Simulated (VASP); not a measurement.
These are PBE GGA, VASP's PBE PAW potentials (set 64) (plane waves; VASP) values and carry that method's errors.

The input files of a VASP run:

INCAR:
```
# general
SYSTEM =Au(211) slab
PREC   =Normal
ENCUT  =400   # plane-wave cut-off (eV)
LREAL  =F   # projection in real space or not
LASPH  =T

# electronic loop
EDIFF  =1E-6
NELM   =100
NELMIN =4
ALGO   =Normal   # blocked Davidson
LMAXMIX=6   # l cut-off of mixed one-centre charges

# smearing
ISMEAR =1   # Methfessel-Paxton
SIGMA  =0.1   # width (eV)

# functional
GGA    =PE   # PBE

# output
LWAVE  =F
LCHARG =F
LORBIT =11
LVHAR  =T

# other
LDIPOL =T
IDIPOL =3
DIPOL  =0.5 0.5 0.5
```

**POSCAR**
```
Au(211) slab
1.0
  7.1971897833   0.0000000000   0.0000000000
  0.0000000000   2.9382408867   0.0000000000
  0.0000000000   0.0000000000  25.4552005570
Au
12
Direct
  0.6809158396   0.2500000000   0.3244367221
  0.0075169978   0.7500000000   0.3499742018
  0.3290015834   0.2500000000   0.3790957493
  0.6533856941   0.7500000000   0.4195920118
  0.9967333673   0.2500000000   0.4499256098
  0.3284686419   0.7500000000   0.4826937552
  0.6715313581   0.2500000000   0.5173062448
  0.0032666327   0.7500000000   0.5500743902
  0.3466143059   0.2500000000   0.5804079882
  0.6709984166   0.7500000000   0.6209042507
  0.9924830022   0.2500000000   0.6500257982
  0.3190841604   0.7500000000   0.6755632779
```

KPOINTS:
```
Automatic mesh
0
Gamma
4 9 1
0 0 0
```

POTCAR, in this order: Au (PBE.64 set). Program: vasp_std. Read from the step before: WAVECAR.

Output of the run:

File OUTCAR:
```
 ion  position               nearest neighbor table
   1  0.681  0.250  0.324-   4 2.84   4 2.84   2 2.85   2 2.85   3 2.89
   2  0.008  0.750  0.350-   3 2.84   3 2.84   1 2.85   1 2.85   5 2.94   5 2.94   4 3.10
   3  0.329  0.250  0.379-   2 2.84   2 2.84   1 2.89   4 2.94   4 2.94   5 2.99   6 3.02   6 3.02
  LATTYP: Found a simple orthorhombic cell.
 ALAT       =     2.9382408867
 B/A-ratio  =     2.4494893580
 C/A-ratio  =     8.6634151312
 Subroutine PRICEL returns:
 Original cell was already a primitive cell.
 Subroutine GETGRP returns: Found  4 space group operations
The static configuration has the point symmetry S_2 .
 The point group associated with its full space group is C_2h.
The dynamic configuration has the point symmetry S_2 .
 Subroutine INISYM returns: Found  4 space group operations
 Subroutine IBZKPT returns following result:
 Found     15 irreducible k-points:

 Following reciprocal coordinates:
            Coordinates               Weight
  0.000000  0.000000  0.000000      1.000000
  0.250000  0.000000  0.000000      2.000000
  0.500000  0.000000  0.000000      1.000000
  0.000000  0.111111  0.000000      2.000000
  0.250000  0.111111  0.000000      4.000000
  0.500000  0.111111  0.000000      2.000000
  0.000000  0.222222  0.000000      2.000000
  0.250000  0.222222  0.000000      4.000000
  0.500000  0.222222  0.000000      2.000000
  0.000000  0.333333  0.000000      2.000000
  0.250000  0.333333  0.000000      4.000000
  0.500000  0.333333  0.000000      2.000000
  0.000000  0.444444  0.000000      2.000000
  0.250000  0.444444  0.000000      4.000000
  0.500000  0.444444  0.000000      2.000000
   k-points           NKPTS =     15   k-points in BZ     NKDIM =     15   number of bands    NBANDS=     79
   number of dos      NEDOS =    301   number of ions     NIONS =     12
   total plane-waves  NPLWV =  63504
   dimension x,y,z NGX =    36 NGY =   14 NGZ =  126
   dimension x,y,z NGXF=    72 NGYF=   28 NGZF=  252
...
```

### OSZICAR
```
       N       E                     dE             d eps       ncg     rms          rms(c)
DAV:   1    -0.365452426013E+02   -0.36545E+02   -0.17174E-05  2546   0.319E-02    0.974E-03
DAV:   2    -0.365452392263E+02    0.33750E-05   -0.17941E-05  2269   0.443E-02    0.744E-03
DAV:   3    -0.365452387083E+02    0.51795E-06   -0.17415E-06  1533   0.141E-02    0.178E-03
DAV:   4    -0.365452387576E+02   -0.49249E-07   -0.63038E-07  1403   0.464E-03
   1 F= -.36545239E+02 E0= -.36545808E+02  d E =0.170804E-02
```

OUTCAR:
```
------------------------ aborting loop because EDIFF is reached ----------------------------------------
  FORCE on cell =-STRESS in cart. coord.  units (eV):
  Direction    XX          YY          ZZ          XY          YZ          ZX
  --------------------------------------------------------------------------------------
  Total       -2.4863540     -4.2251325     -0.2740316      0.0000000      0.0000000     -0.3724995
  in kB       -7.4002547    -12.5754648     -0.8156135      0.0000000      0.0000000     -1.1086882
  external PRESSURE =      -6.9304443 kB  Pullay stress =       0.0000000 kB
  volume of cell :      538.30
      direct lattice vectors                 reciprocal lattice vectors
     7.197189783  0.000000000  0.000000000     0.138943119  0.000000000  0.000000000
     0.000000000  2.938240887  0.000000000     0.000000000  0.340339693  0.000000000
     0.000000000  0.000000000 25.455200557     0.000000000  0.000000000  0.039284703
 POSITION                                       TOTAL-FORCE (eV/Angst)
 -----------------------------------------------------------------------------------
      4.90068      0.73456      8.25860         0.023364      0.000000      0.015260
      0.05410      2.20368      8.90866         0.010615     -0.000000      0.005944
      2.36789      0.73456      9.64996        -0.009636      0.000000     -0.009558
      4.70254      2.20368     10.68080         0.032104      0.000000     -0.001565
      7.17368      0.73456     11.45295         0.010953      0.000000     -0.002891
      2.36405      2.20368     12.28707        -0.014320      0.000000      0.022430
      4.83314      0.73456     13.16813         0.014320      0.000000     -0.022430
      0.02351      2.20368     14.00225        -0.010953     -0.000000      0.002891
      2.49465      0.73456     14.77440        -0.032104     -0.000000      0.001565
      4.82930      2.20368     15.80524         0.009636     -0.000000      0.009558
      7.14309      0.73456     16.54654        -0.010615      0.000000     -0.005944
      2.29651      2.20368     17.19660        -0.023364      0.000000     -0.015260
 -----------------------------------------------------------------------------------
    total drift:                                0.000000      0.000000      0.000000
  FREE ENERGIE OF THE ION-ELECTRON SYSTEM (eV)
  ---------------------------------------------------
  free  energy   TOTEN  =       -36.5452387576 eV

  energy  without entropy=      -36.5469467928  energy(sigma->0) =      -36.54580810

 total charge

# of ion       s       p       d       tot
------------------------------------------
    1        0.562   0.211   8.798   9.571
    2        0.548   0.256   8.773   9.577
    3        0.540   0.272   8.758   9.569
    4        0.528   0.321   8.763   9.612
    5        0.519   0.304   8.769   9.592
    6        0.520   0.312   8.768   9.600
    7        0.520   0.312   8.768   9.600
    8        0.519   0.304   8.769   9.592
    9        0.528   0.321   8.763   9.612
   10        0.540   0.272   8.758   9.569
   11        0.548   0.256   8.773   9.577
   12        0.562   0.211   8.798   9.571
--------------------------------------------------
tot          6.433   3.353 105.256 115.043
```
(Selected blocks of OUTCAR.)

The run did not end as a converged relaxation.

The cell is a thin slab with vacuum, built from Au (fcc): (211) face.
